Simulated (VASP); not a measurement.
# BiS2 (P1) in VASP: single point with r2SCAN

Aim: the single point of BiS2 with r2SCAN.

Program: VASP 6.6.1. These are calculated values, not measurements. Logs are shortened: lines on timing, memory, paths and dates and some standing lists are left out, and cuts for length are marked.

**1. The cell of the first run**

The typed cell holds 3 atoms: a = 3.990 Å, b = 4.085 Å, c = 7.632 Å, α = 105.67°, β = 105.49°, γ = 60.01°.

**2. Single point, r2SCAN**

Input file POSCAR:

```
BiS2
1.0
    1.9722240000      3.4689590000     -0.0078170000
   -2.0666900000      3.5234990000     -0.0097490000
    0.0349220000     -2.3488350000      7.2617210000
Bi S
1 2
Direct
    0.0111160000      0.9737430000      0.9924000000
    0.2408550000      0.2776610000      0.7798480000
    0.7307170000      0.7434100000      0.2000580000
```

Input file INCAR.step1:

```
PREC     = Accurate       # precision mode
ENCUT    = 440            # plane-wave cutoff, eV
ISMEAR   = -1             # smearing method
SIGMA    = 0.0772         # smearing width, eV
LREAL    = F              # projectors in reciprocal space
LASPH    = T              # aspherical terms in the spheres
NELM     = 120            # most SCF steps
NBANDS   = 20             # bands
GGA      = PE             # functional
ALGO     = Normal         # electronic algorithm
EDIFF    = 1E-5           # SCF threshold, eV
LWAVE    = T              # write WAVECAR
LCHARG   = F              # write CHGCAR
GGA_COMPAT= F
```

Input file INCAR.step2:

```
PREC     = Accurate       # precision mode
ENCUT    = 440            # plane-wave cutoff, eV
EDIFF    = 1E-6           # SCF threshold, eV
ISMEAR   = -1             # smearing method
SIGMA    = 0.0772         # smearing width, eV
LREAL    = F              # projectors in reciprocal space
LASPH    = T              # aspherical terms in the spheres
NELM     = 120            # most SCF steps
ALGO     = Normal         # electronic algorithm
ISIF     = 2              # what is computed and relaxed
LWAVE    = F              # write WAVECAR
LCHARG   = T              # write CHGCAR
METAGGA  = R2SCAN         # meta-GGA
LMIXTAU  = T            
LELF     = T              # ELF
LVHAR    = T            
NBANDS   = 20             # bands
ISTART   = 1            
GGA_COMPAT= F
```

Input file KPOINTS:

```
Automatic mesh
0
Gamma
  5 5 3
  0 0 0.5
```

Potentials or basis: VASP PAW PBE potentials, release 64 (Bi_d, S).

Started as:

```console
$ cat potpaw_PBE.64/Bi_d/POTCAR potpaw_PBE.64/S/POTCAR > POTCAR
$ cp INCAR.step1 INCAR
$ mpirun -np 1 vasp_std > vasp.out
$ cp INCAR.step2 INCAR
$ mpirun -np 1 vasp_std > vasp.out
```

OUTCAR:

```text
PREC = Accurate
   ENCUT = 440
   EDIFF = 1E-6
   ISMEAR = -1
   LREAL = F
   LASPH = T
   NELM = 120
   ISIF = 2
   METAGGA = R2SCAN
   ISTART = 1

 ion  position               nearest neighbor table
   1  0.011  0.974  0.992-   2 2.69   3 2.70   3 2.73   2 2.83   2 2.87   3 2.90
   2  0.241  0.278  0.780-   1 2.69   1 2.83   1 2.87
   3  0.731  0.743  0.200-   1 2.70   1 2.73   1 2.90

  LATTYP: Found a triclinic cell.
 ALAT       =     6.9931181365
 B/A-ratio  =     0.5706201555
 C/A-ratio  =     1.0899674240
 COS(alpha) =     0.0003639851
 COS(beta)  =     0.1553057990
 COS(gamma) =     0.8625694976

  Lattice vectors:

 A1 = (   0.0944660000,  -6.9924580000,   0.0175660000)
 A2 = (  -1.9722240000,  -3.4689590000,   0.0078170000)
 A3 = (   2.0317680000,  -1.1746640000,  -7.2519720000)

Analysis of symmetry for initial positions (statically):
=====================================================================
 Subroutine PRICEL returns:
 Original cell was already a primitive cell.

 Routine SETGRP: Setting up the symmetry group for a
 triclinic supercell.

 Subroutine GETGRP returns: Found  1 space group operations
 (whereof  1 operations were pure point group operations)
 out of a pool of  2 trial point group operations.

The static configuration has the point symmetry C_1 .

Analysis of symmetry for dynamics (positions and initial velocities):
=====================================================================
 Subroutine PRICEL returns:
 Original cell was already a primitive cell.

 Routine SETGRP: Setting up the symmetry group for a
 triclinic supercell.

 Subroutine GETGRP returns: Found  1 space group operations
 (whereof  1 operations were pure point group operations)
 out of a pool of  2 trial point group operations.

The dynamic configuration has the point symmetry C_1 .

 Subroutine INISYM returns: Found  1 space group operations
 (whereof  1 operations are pure point group operations),
 and found     1 'primitive' translations

----------------------------------------------------------------------------------------

                                     Primitive cell

  volume of cell :     102.4405

  direct lattice vectors                    reciprocal lattice vectors
     1.972224000  3.468959000 -0.007817000     0.249547478  0.146498563  0.046185505
    -2.066690000  3.523499000 -0.009749000    -0.245725588  0.139808120  0.046403247
     0.034922000 -2.348835000  7.261721000    -0.000061262  0.000345396  0.137820417

  length of vectors
     3.990414158  4.084892630  7.632223613     0.293033912  0.286497184  0.137820864

  position of ions in fractional coordinates (direct lattice)
     0.011116000  0.973743000  0.992400000
     0.240855000  0.277661000  0.779848000
     0.730717000  0.743410000  0.200058000

  ion indices of the primitive-cell ions
   primitive index   ion index
                 1           1
                 2           2
                 3           3

----------------------------------------------------------------------------------------

 KPOINTS: Automatic mesh

Automatic generation of k-mesh.
 Grid dimensions read from file:
 generate k-points for:    5    5    3

 Generating k-lattice:

  Cartesian coordinates                     Fractional coordinates (reciprocal lattice)
     0.049909496  0.029299713  0.009237101     0.200000000 -0.000000000 -0.000000000
    -0.049145118  0.027961624  0.009280649     0.000000000  0.200000000 -0.000000000
    -0.000020421  0.000115132  0.045940139     0.000000000 -0.000000000  0.333333333

  Length of vectors
     0.058606782  0.057299437  0.045940288

  Shift w.r.t. Gamma in fractional coordinates (k-lattice)
     0.000000000  0.000000000  0.500000000

 Subroutine IBZKPT returns following result:
 ===========================================

 Found     38 irreducible k-points:

 Following reciprocal coordinates:
            Coordinates               Weight
 -0.000000 -0.000000  0.166667      2.000000
  0.200000 -0.000000  0.166667      2.000000
  0.400000 -0.000000  0.166667      2.000000
 -0.400000  0.000000  0.166667      2.000000
 -0.200000  0.000000  0.166667      2.000000
  0.000000  0.200000  0.166667      2.000000
[... 16 lines left out ...]
  0.400000 -0.200000  0.166667      2.000000
 -0.400000 -0.200000  0.166667      2.000000
 [... further k-points ...]
   k-points           NKPTS =     38   k-points in BZ     NKDIM =     38   number of bands    NBANDS=     20
   number of dos      NEDOS =    301   number of ions     NIONS =      3
   total plane-waves  NPLWV =  42336
   dimension x,y,z NGX =    28 NGY =   28 NGZ =   54
   dimension x,y,z NGXF=    56 NGYF=   56 NGZF=  108
   ions per type =               1   2
   NGX,Y,Z   is equivalent  to a cutoff of  11.67, 11.40, 11.76 a.u.
   NGXF,Y,Z  is equivalent  to a cutoff of  23.33, 22.79, 23.52 a.u.
 SYSTEM =  unknown system
   PREC   = accura    normal or accurate (medium, high low for compatibility)
   ISTART =      1    job   : 0-new  1-cont  2-samecut
   ICHARG =      0    charge: 1-file 2-atom 10-const
   ISPIN  =      1    spin polarized calculation?
   LNONCOLLINEAR =      F non collinear calculations
   LSORBIT =      F    spin-orbit coupling
   LASPH  =      T    aspherical Exc in radial PAW
   ENCUT  =  440.0 eV  32.34 Ry    5.69 a.u.   6.82  6.99 13.05*2*pi/ulx,y,z
   NELM   =    120;   NELMIN=  2; NELMDL=  0     # of ELM steps
   EDIFF  = 0.1E-05   stopping-criterion for ELM
   LREAL  =      F    real-space projection
   EDIFFG = 0.1E-04   stopping-criterion for IOM
   NSW    =      0    number of steps for IOM
   IBRION =     -1    ionic relax: 0-MD 1-quasi-New 2-CG
   NFREE  =      0    steps in history (QN), initial steepest desc. (CG)
   ISIF   =      2    stress and relaxation
   ISYM   =      2    0-nonsym 1-usesym 2-fastsym
   POTIM  = 0.5000    time-step for ionic-motion
   TEBEG  =    0.0;   TEEND  =   0.0 temperature during run
   PSTRESS=    0.0 pullay stress
   NELECT =      27.0000    total number of electrons
   NUPDOWN=      -1.0000    fix difference up-down
   EMIN   =  10.00;   EMAX   =-10.00  energy-range for DOS
   EFERMI =   0.00;   METHOD = LEGACY
   ISMEAR =    -1;   SIGMA  =   0.08  broadening in eV -4-tet -1-fermi 0-gaus
   EFERMI_NEDOS =   21; number of points for ismear=-14 and -15
   IALGO  =     38    algorithm
   IMIX   =      4    mixing-type and parameters
     AMIX     =   0.40;   BMIX     =  1.00
     AMIX_MAG =   1.60;   BMIX_MAG =  1.00
  volume/ion in A,a.u.               =      34.15       230.43
  Fermi-wavevector in a.u.,A,eV,Ry     =   1.049636  1.983525 14.990034  1.101736
  Thomas-Fermi vector in A             =   2.184607
   LORBIT       =      0    0 simple, 1 ext, 2 COOP (PROOUT), +10 PAW based schemes
   METAGGA = R2SCAN    functional components
   LHFCALC =     F    Hartree Fock is set to
   AEXX    =    0.0000 exact exchange contribution
   IVDW    =     0    specifies the selected vdW correction
   LEPSILON=     F    determine dielectric tensor
   LRPA    =     F    only Hartree local field effects (RPA)
 non-spin polarized calculation
  energy-cutoff  :      440.00
  volume of cell :      102.44
 maximum number of plane-waves:      2166
   NGX = 13   NGY = 13   NGZ = 27

 number of electron      27.0000004 magnetization

 Free energy of the ion-electron system (eV)
  ---------------------------------------------------
  ext. energy  EPLUGINS =         0.00000000
  ---------------------------------------------------
  free energy    TOTEN  =       -74.56186561 eV

  energy without entropy =      -74.49961209  energy(sigma->0) =      -74.53073885

 E-fermi :   1.5184     XC(G=0):  -8.2154

 val. band max:        1.5179894540   @ k =  -0.4000   0.4000   0.1667
 cond. band min:       1.5211323836   @ k =   0.4000  -0.2000   0.1667
 fundamental gap:      0.0031429296
 Fermi energy:         1.5184107186

 k-point     1 :      -0.0000   -0.0000    0.1667
  band No.  band energies     occupation
      1     -21.8692      2.00000
      2     -21.8626      2.00000
      3     -21.8570      2.00000
      4     -21.8397      2.00000
      5     -21.8363      2.00000
      6     -12.8459      2.00000
[... 12 lines left out ...]
     19      10.2139      0.00000
     20      10.5417      0.00000

 k-point     2 :       0.2000   -0.0000    0.1667
  band No.  band energies     occupation
      1     -21.8744      2.00000
      2     -21.8601      2.00000
      3     -21.8537      2.00000
      4     -21.8420      2.00000
      5     -21.8303      2.00000
      6     -12.4396      2.00000
[... 12 lines left out ...]
     19       9.1686      0.00000
     20      10.4155      0.00000

 k-point     3 :       0.4000   -0.0000    0.1667
  band No.  band energies     occupation
      1     -21.8964      2.00000
      2     -21.8581      2.00000
      3     -21.8529      2.00000
      4     -21.8337      2.00000
      5     -21.8124      2.00000
      6     -11.3567      2.00000
[... 12 lines left out ...]
     19       9.6545      0.00000
     20      10.6078      0.00000

 k-point     4 :      -0.4000    0.0000    0.1667
  band No.  band energies     occupation
      1     -21.8964      2.00000
      2     -21.8581      2.00000
      3     -21.8529      2.00000
      4     -21.8337      2.00000
      5     -21.8124      2.00000
      6     -11.3629      2.00000
[... 12 lines left out ...]
     19       9.9336      0.00000
     20      11.1255      0.00000

 k-point     5 :      -0.2000    0.0000    0.1667
  band No.  band energies     occupation
      1     -21.8744      2.00000
      2     -21.8601      2.00000
      3     -21.8537      2.00000
      4     -21.8420      2.00000
      5     -21.8303      2.00000
      6     -12.4429      2.00000
[... 12 lines left out ...]
     19       9.5157      0.00000
     20      10.6348      0.00000
[... 353 lines left out ...]
      6     -12.4658      2.00000
[... 12 lines left out ...]
     19       9.5106      0.00000
     20      10.6106      0.00000

 k-point    22 :       0.2000   -0.2000    0.1667
  band No.  band energies     occupation
      1     -21.8867      2.00000
      2     -21.8631      2.00000
      3     -21.8462      2.00000
      4     -21.8411      2.00000
      5     -21.8188      2.00000
      6     -11.7275      2.00000
[... 12 lines left out ...]
     19       9.4421      0.00000
     20       9.8889      0.00000

 k-point    23 :       0.4000   -0.2000    0.1667
  band No.  band energies     occupation
      1     -21.8912      2.00000
      2     -21.8672      2.00000
      3     -21.8445      2.00000
      4     -21.8332      2.00000
      5     -21.8160      2.00000
      6     -10.6553      2.00000
[... 12 lines left out ...]
     19      10.0009      0.00000
     20      10.2603      0.00000

 k-point    24 :      -0.4000   -0.2000    0.1667
  band No.  band energies     occupation
      1     -21.8874      2.00000
      2     -21.8621      2.00000
      3     -21.8451      2.00000
      4     -21.8415      2.00000
      5     -21.8189      2.00000
      6     -11.6813      2.00000
[... 12 lines left out ...]
     19       9.4541      0.00000
     20       9.9040      0.00000

 [... further k-points ...]
[... 5 lines left out ...]
  --------------------------------------------------------------------------------------
  -------------------------------------------------------------------------------------
  Total       -1.9916718     -2.0684871     -0.2778898      0.1057771     -0.0226744     -0.2170269
  in kB      -31.1499009    -32.3512986     -4.3462183      1.6543617     -0.3546298     -3.3943176
  external PRESSURE =     -22.6158059 kB  Pullay stress =       0.0000000 kB

 VOLUME and BASIS-vectors are now :
 -----------------------------------------------------------------------------
  energy-cutoff  :      440.00
  volume of cell :      102.44
      direct lattice vectors                 reciprocal lattice vectors
     1.972224000  3.468959000 -0.007817000     0.249547478  0.146498563  0.046185505
    -2.066690000  3.523499000 -0.009749000    -0.245725588  0.139808120  0.046403247
     0.034922000 -2.348835000  7.261721000    -0.000061262  0.000345396  0.137820417

 POSITION                                       TOTAL-FORCE (eV/Angst)
 -----------------------------------------------------------------------------------
     -1.95585      1.13856      7.19695        -0.255986      0.079141     -0.215062
     -0.07159     -0.01788      5.65845         0.196305     -0.029603      0.110078
     -0.08827      4.68433      1.43981         0.059681     -0.049539      0.104984
 -----------------------------------------------------------------------------------
    total drift:                               -0.000783     -0.000620     -0.001116

  FREE ENERGIE OF THE ION-ELECTRON SYSTEM (eV)
  ---------------------------------------------------
  free  energy   TOTEN  =       -74.5618656088 eV

  energy  without entropy=      -74.4996120895  energy(sigma->0) =      -74.53073885
```

It took 3.8 min on 1 thread of AMD EPYC 7R43 (Zen 3), shared host; peak memory 0.2 GiB.

What came out:

* Free energy: -74.5619 eV
* Pressure: -2.3 GPa
* Largest force: 0.344 eV/Å
* Band gap on the k mesh: zero (an odd number of electrons rules out a gap without spin polarisation)

Forces in eV/Å, atoms in the order of the input:
```
Bi  -0.256  0.079 -0.215
S    0.196 -0.030  0.110
S    0.060 -0.050  0.105
```

Caveat: the k points lie up to 0.37 Å⁻¹ apart, too coarse for converged energies and pressures of a metal; the PAW data sets were made with another functional, which shifts forces and pressure a little; spin-orbit coupling is left out, which moves the levels of the heavy elements.
